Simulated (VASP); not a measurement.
Calculation: AM05 GGA, VASP's PBE PAW potentials (set 64) (plane waves; VASP 6.6.1).

Input for VASP

### INCAR
```
! general
SYSTEM  = MgSe
PREC    = Accurate
ENCUT   = 520
LREAL   = .False.
LASPH   = .True.
ICHARG  = 11

! electronic loop
EDIFF   = 1E-7
NELM    = 100
ALGO    = Normal
LMAXMIX = 4

! smearing
ISMEAR  = 0
SIGMA   = 0.05

! functional
GGA     = AM

! output
LWAVE   = .False.
LCHARG  = .False.
LORBIT  = 11
```

### KPOINTS
```
k-points along high-symmetry lines
15
Line-mode
Reciprocal
  0.000000   0.000000   0.000000 ! GAMMA
  0.500000  -0.000000   0.500000 ! X

  0.500000  -0.000000   0.500000 ! X
  0.625000   0.250000   0.625000 ! U

  0.375000   0.375000   0.750000 ! K
  0.000000   0.000000   0.000000 ! GAMMA

  0.000000   0.000000   0.000000 ! GAMMA
  0.500000   0.500000   0.500000 ! L

  0.500000   0.500000   0.500000 ! L
  0.500000   0.250000   0.750000 ! W

  0.500000   0.250000   0.750000 ! W
  0.500000  -0.000000   0.500000 ! X
```

POSCAR:
```
MgSe
1
    0.0000000000     2.7279181072     2.7279181072
    2.7279181072     0.0000000000     2.7279181072
    2.7279181072     2.7279181072     0.0000000000
Mg Se
1 1
Direct
  0.0000000000   0.0000000000   1.0000000000
  0.5000000000   0.5000000000   0.5000000000
```

POTCAR, in this order: Mg Se (PBE.64 set). Program: vasp_std. Read from the step before: CHGCAR.

What VASP printed:

### OSZICAR
```
       N       E                     dE             d eps       ncg     rms          rms(c)
DAV:   1     0.225636123231E+02    0.22564E+02   -0.35878E+03  1448   0.799E+02
DAV:   2    -0.566999457431E+01   -0.28234E+02   -0.26744E+02  1936   0.971E+01
DAV:   3    -0.657325424977E+01   -0.90326E+00   -0.90326E+00  1752   0.234E+01
DAV:   4    -0.657636737944E+01   -0.31131E-02   -0.31131E-02  2336   0.152E+00
DAV:   5    -0.657637079194E+01   -0.34125E-05   -0.34125E-05  1856   0.362E-02
DAV:   6    -0.657637081515E+01   -0.23214E-07   -0.23211E-07  2304   0.219E-03
   1 F= -.65763708E+01 E0= -.65763708E+01  d E =-.796398E-12
```

### OUTCAR
```
 val. band max:        3.1708002868   @ k =   0.0000   0.0000   0.0000

 cond. band min:       4.9698532839   @ k =   0.5000   0.0000   0.5000



 k-point     1 :       0.0000    0.0000    0.0000
  band No.  band energies     occupation
      1      -9.7722      2.00000
      2       3.1708      2.00000
      3       3.1708      2.00000
      4       3.1708      2.00000
      5       5.6899      0.00000
      6      10.5215      0.00000
      7      10.5215      0.00000
      8      10.5215      0.00000

 k-point     2 :       0.0357    0.0000    0.0357
  band No.  band energies     occupation
      1      -9.7575      2.00000
      2       3.0213      2.00000
      3       3.1381      2.00000
      4       3.1381      2.00000
      5       5.8595      0.00000
      6      10.4042      0.00000
      7      10.5824      0.00000
      8      10.5824      0.00000

 k-point     3 :       0.0714    0.0000    0.0714
  band No.  band energies     occupation
      1      -9.7135      2.00000
      2       2.6592      2.00000
      3       3.0443      2.00000
      4       3.0443      2.00000
      5       6.2782      0.00000
      6      10.1060      0.00000
      7      10.7592      0.00000
      8      10.7592      0.00000

 k-point     4 :       0.1071    0.0000    0.1071
  band No.  band energies     occupation
      1      -9.6417      2.00000
      2       2.2079      2.00000
      3       2.9009      2.00000
      4       2.9009      2.00000
      5       6.8065      0.00000
      6       9.7198      0.00000
      7      11.0363      0.00000
      8      11.0373      0.00000

 k-point     5 :       0.1429    0.0000    0.1429
  band No.  band energies     occupation
      1      -9.5438      2.00000
      2       1.7340      2.00000
      3       2.7229      2.00000
      4       2.7229      2.00000
      5       7.3307      0.00000
      6       9.3089      0.00000
      7      10.3952      0.00000
      8      11.3918      0.00000
...
```

The density is held fixed in this step, so its total energy and stress have no physical meaning.

The compound is MgSe in the rock salt structure. It was relaxed first.
